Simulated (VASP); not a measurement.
Method: r2SCAN meta-GGA, VASP's PBE PAW potentials (set 64) (plane waves; VASP 6.6.1).

A VASP calculation is set up with these files.

KPOINTS:
```
Automatic mesh
0
Gamma
4 4 4
0 0 0
```

**INCAR**
```
! general
SYSTEM =CsPbCl3
PREC   =Accurate
ENCUT  =400
LREAL  =.FALSE.
LASPH  =.TRUE.

! electronic loop
EDIFF  =1E-6
NELM   =100
ALGO   =Normal
LMAXMIX=4
LMIXTAU=.TRUE.

! smearing
ISMEAR =0
SIGMA  =0.05

! functional
METAGGA=R2SCAN

! ions
IBRION =2
NSW    =60
ISIF   =3
EDIFFG =-0.02

! output
LWAVE  =.FALSE.
LCHARG =.FALSE.
```

**POSCAR**
```
CsPbCl3
1.0
  5.6100000000   0.0000000000   0.0000000000
  0.0000000000   5.6100000000   0.0000000000
  0.0000000000   0.0000000000   5.6100000000
Cs Pb Cl
1 1 3
Cartesian
  0.0000000000   0.0000000000   0.0000000000
  2.8050000000   2.8050000000   2.8050000000
  2.8050000000   0.0000000000   2.8050000000
  0.0000000000   2.8050000000   2.8050000000
  2.8050000000   2.8050000000   0.0000000000
```

POTCAR, in this order: Cs_sv Pb_d Cl (PBE.64 set). Program: vasp_std.

Output of the run:

**OSZICAR**
```
       N       E                     dE             d eps       ncg     rms          rms(c)
DAV:   1     0.293751415896E+03    0.29375E+03   -0.17543E+04   520   0.130E+03
DAV:   2    -0.719656848532E+02   -0.36572E+03   -0.35747E+03   640   0.334E+02
DAV:   3    -0.117844709723E+03   -0.45879E+02   -0.45692E+02   632   0.126E+02
DAV:   4    -0.119355926315E+03   -0.15112E+01   -0.15048E+01   688   0.295E+01
DAV:   5    -0.119415571877E+03   -0.59646E-01   -0.59624E-01   736   0.469E+00    0.549E+00
DAV:   6    -0.112087155632E+03    0.73284E+01   -0.38150E+00   694   0.293E+01    0.483E+00
DAV:   7    -0.106850806970E+03    0.52363E+01   -0.15640E+00   562   0.848E+00    0.183E+00
DAV:   8    -0.108008325391E+03   -0.11575E+01   -0.10556E+00   708   0.637E+00    0.145E+00
DAV:   9    -0.107880161608E+03    0.12816E+00   -0.42512E-01   536   0.574E+00    0.118E+00
DAV:  10    -0.108142438090E+03   -0.26228E+00   -0.31339E-01   568   0.522E+00    0.455E-01
DAV:  11    -0.108137079616E+03    0.53585E-02   -0.57785E-02   738   0.179E+00    0.406E-01
DAV:  12    -0.108126720510E+03    0.10359E-01   -0.32200E-03   648   0.573E-01    0.277E-01
DAV:  13    -0.108140625922E+03   -0.13905E-01   -0.15798E-02   552   0.142E+00    0.952E-02
DAV:  14    -0.108140603627E+03    0.22295E-04   -0.77375E-03   534   0.760E-01    0.111E-01
DAV:  15    -0.108140936938E+03   -0.33331E-03   -0.23131E-04   792   0.186E-01    0.831E-02
DAV:  16    -0.108143275298E+03   -0.23384E-02   -0.12367E-03   548   0.361E-01    0.240E-02
DAV:  17    -0.108142990694E+03    0.28460E-03   -0.19651E-04   638   0.115E-01    0.154E-02
DAV:  18    -0.108143322340E+03   -0.33165E-03   -0.10308E-04   544   0.107E-01    0.387E-03
DAV:  19    -0.108143300878E+03    0.21462E-04   -0.11128E-05   652   0.337E-02    0.111E-02
DAV:  20    -0.108143356749E+03   -0.55871E-04   -0.14676E-05   562   0.421E-02    0.472E-03
DAV:  21    -0.108143366427E+03   -0.96784E-05   -0.51975E-06   614   0.225E-02    0.773E-04
DAV:  22    -0.108143366509E+03   -0.81970E-07   -0.36487E-07   432   0.499E-03
   1 F= -.10814337E+03 E0= -.10814337E+03  d E =-.108143E+03
       N       E                     dE             d eps       ncg     rms          rms(c)
DAV:   1    -0.108404445643E+03   -0.26108E+00   -0.77887E+00   690   0.324E+01    0.301E+00
DAV:   2    -0.108192846311E+03    0.21160E+00   -0.45265E-01   652   0.719E+00    0.103E+00
DAV:   3    -0.108150772858E+03    0.42073E-01   -0.15238E-01   624   0.412E+00    0.397E-01
DAV:   4    -0.108158637418E+03   -0.78646E-02   -0.25407E-02   608   0.166E+00    0.142E-01
DAV:   5    -0.108155203825E+03    0.34336E-02   -0.94261E-03   520   0.922E-01    0.664E-02
DAV:   6    -0.108157708107E+03   -0.25043E-02   -0.40733E-03   520   0.641E-01    0.425E-02
DAV:   7    -0.108159325644E+03   -0.16175E-02   -0.14338E-03   520   0.348E-01    0.178E-02
DAV:   8    -0.108159677591E+03   -0.35195E-03   -0.30781E-04   528   0.158E-01    0.503E-03
DAV:   9    -0.108159738263E+03   -0.60672E-04   -0.63598E-05   534   0.738E-02    0.256E-03
DAV:  10    -0.108159766190E+03   -0.27926E-04   -0.24371E-05   546   0.468E-02    0.306E-03
DAV:  11    -0.108159775294E+03   -0.91046E-05   -0.25927E-06   484   0.162E-02    0.567E-04
DAV:  12    -0.108159773295E+03    0.19990E-05   -0.10386E-06   354   0.820E-03    0.535E-04
DAV:  13    -0.108159775459E+03   -0.21639E-05   -0.81301E-07   340   0.786E-03    0.182E-04
DAV:  14    -0.108159775506E+03   -0.46538E-07   -0.47328E-08   324   0.222E-03
   2 F= -.10815978E+03 E0= -.10815978E+03  d E =-.164090E-01
       N       E                     dE             d eps       ncg     rms          rms(c)
DAV:   1    -0.108165558912E+03   -0.57835E-02   -0.17085E-01   690   0.464E+00    0.455E-01
DAV:   2    -0.108160783101E+03    0.47758E-02   -0.10081E-02   650   0.110E+00    0.153E-01
DAV:   3    -0.108159908938E+03    0.87416E-03   -0.33754E-03   632   0.612E-01    0.618E-02
DAV:   4    -0.108159767951E+03    0.14099E-03   -0.60944E-04   624   0.258E-01    0.213E-02
DAV:   5    -0.108159997254E+03   -0.22930E-03   -0.21988E-04   520   0.141E-01    0.101E-02
DAV:   6    -0.108159998229E+03   -0.97496E-06   -0.72143E-05   520   0.827E-02    0.621E-03
DAV:   7    -0.108160023925E+03   -0.25696E-04   -0.37522E-05   520   0.559E-02    0.307E-03
DAV:   8    -0.108160033339E+03   -0.94140E-05   -0.56650E-06   536   0.212E-02    0.979E-04
DAV:   9    -0.108160033646E+03   -0.30622E-06   -0.13226E-06   386   0.107E-02
   3 F= -.10816003E+03 E0= -.10816003E+03  d E =-.166671E-01
```

File OUTCAR:
```
------------------------ aborting loop because EDIFF is reached ----------------------------------------
  FORCE on cell =-STRESS in cart. coord.  units (eV):
  Direction    XX          YY          ZZ          XY          YZ          ZX
  --------------------------------------------------------------------------------------
  Total        0.0022101      0.0022101      0.0022101     -0.0000000      0.0000000     -0.0000000
  in kB        0.0193940      0.0193940      0.0193940     -0.0000000      0.0000000     -0.0000000
  external PRESSURE =       0.0193940 kB  Pullay stress =       0.0000000 kB
  volume of cell :      182.58
      direct lattice vectors                 reciprocal lattice vectors
     5.673075879 -0.000000000 -0.000000000     0.176271219  0.000000000  0.000000000
    -0.000000000  5.673075879  0.000000000     0.000000000  0.176271219  0.000000000
     0.000000000 -0.000000000  5.673075879     0.000000000 -0.000000000  0.176271219
 POSITION                                       TOTAL-FORCE (eV/Angst)
 -----------------------------------------------------------------------------------
      0.00000      0.00000      0.00000         0.000000     -0.000000      0.000000
      2.83654      2.83654      2.83654        -0.000000      0.000000      0.000000
      2.83654     -0.00000      2.83654         0.000000     -0.000000      0.000000
     -0.00000      2.83654      2.83654         0.000000     -0.000000      0.000000
      2.83654      2.83654      0.00000         0.000000     -0.000000      0.000000
 -----------------------------------------------------------------------------------
    total drift:                                0.000000      0.000000     -0.000000
  FREE ENERGIE OF THE ION-ELECTRON SYSTEM (eV)
  ---------------------------------------------------
  free  energy   TOTEN  =      -108.1600336456 eV

  energy  without entropy=     -108.1600336456  energy(sigma->0) =     -108.16003365

 reached required accuracy - stopping structural energy minimisation
```
(Selected blocks of OUTCAR.)

File CONTCAR:
```
CsPbCl3
   1.00000000000000
     5.6730758790566513   -0.0000000000000000   -0.0000000000000000
    -0.0000000000000000    5.6730758790566513    0.0000000000000000
     0.0000000000000000   -0.0000000000000000    5.6730758790566513
  Cs              Pb              Cl
     1     1     3
Direct
     0.0000000000000000    0.0000000000000000    0.0000000000000000
     0.5000000000000000    0.5000000000000000    0.5000000000000000
     0.5000000000000000    0.0000000000000000    0.5000000000000000
     0.0000000000000000    0.5000000000000000    0.5000000000000000
     0.5000000000000000    0.5000000000000000    0.0000000000000000
```

OUTCAR:
```
 val. band max:        1.1238701608   @ k =   0.5000   0.5000   0.5000

 cond. band min:       3.5923245164   @ k =   0.5000   0.5000   0.5000


 Fermi energy:         1.3430332831

 k-point     1 :       0.0000    0.0000    0.0000
  band No.  band energies     occupation
      1     -20.6938      2.00000
      2     -16.1203      2.00000
      3     -16.1203      2.00000
      4     -15.8947      2.00000
      5     -15.8947      2.00000
      6     -15.8947      2.00000
      7     -14.4338      2.00000
      8     -13.6351      2.00000
      9     -13.6351      2.00000
     10      -7.1209      2.00000
     11      -7.1209      2.00000
     12      -7.1209      2.00000
     13      -5.4441      2.00000
     14      -3.3741      2.00000
     15      -3.3741      2.00000
     16      -3.3741      2.00000
     17      -1.4205      2.00000
     18      -1.4205      2.00000
     19      -1.4205      2.00000
     20      -1.3251      2.00000
     21      -1.3251      2.00000
     22      -1.3251      2.00000
     23       5.1198      0.00000
     24       6.0189      0.00000
     25       6.0189      0.00000
     26       7.0037      0.00000

 k-point     2 :       0.2500    0.0000    0.0000
  band No.  band energies     occupation
      1     -20.6928      2.00000
      2     -16.1202      2.00000
      3     -16.0707      2.00000
      4     -15.8953      2.00000
      5     -15.8953      2.00000
      6     -15.8946      2.00000
      7     -14.3633      2.00000
      8     -13.7888      2.00000
      9     -13.6342      2.00000
     10      -7.1150      2.00000
     11      -7.1121      2.00000
     12      -7.1121      2.00000
     13      -6.0254      2.00000
     14      -3.3357      2.00000
     15      -3.3357      2.00000
     16      -2.3666      2.00000
     17      -1.4727      2.00000
     18      -1.4674      2.00000
     19      -1.4674      2.00000
     20      -1.3748      2.00000
     21      -1.3748      2.00000
     22      -1.2264      2.00000
...
```

Energy and stress use the plane-wave basis of the starting cell. Unless said otherwise, spin-orbit coupling is left out, though it shifts the bands of the heavy elements here.

The compound is CsPbCl3 in the cubic perovskite structure, the ideal cubic form; the compound distorts at low or room temperature. This run relaxes it. Symmetry was kept, so distortions that lower it aren't found. The start is an ideal cubic cell with a = 5.61 Å, not yet relaxed.
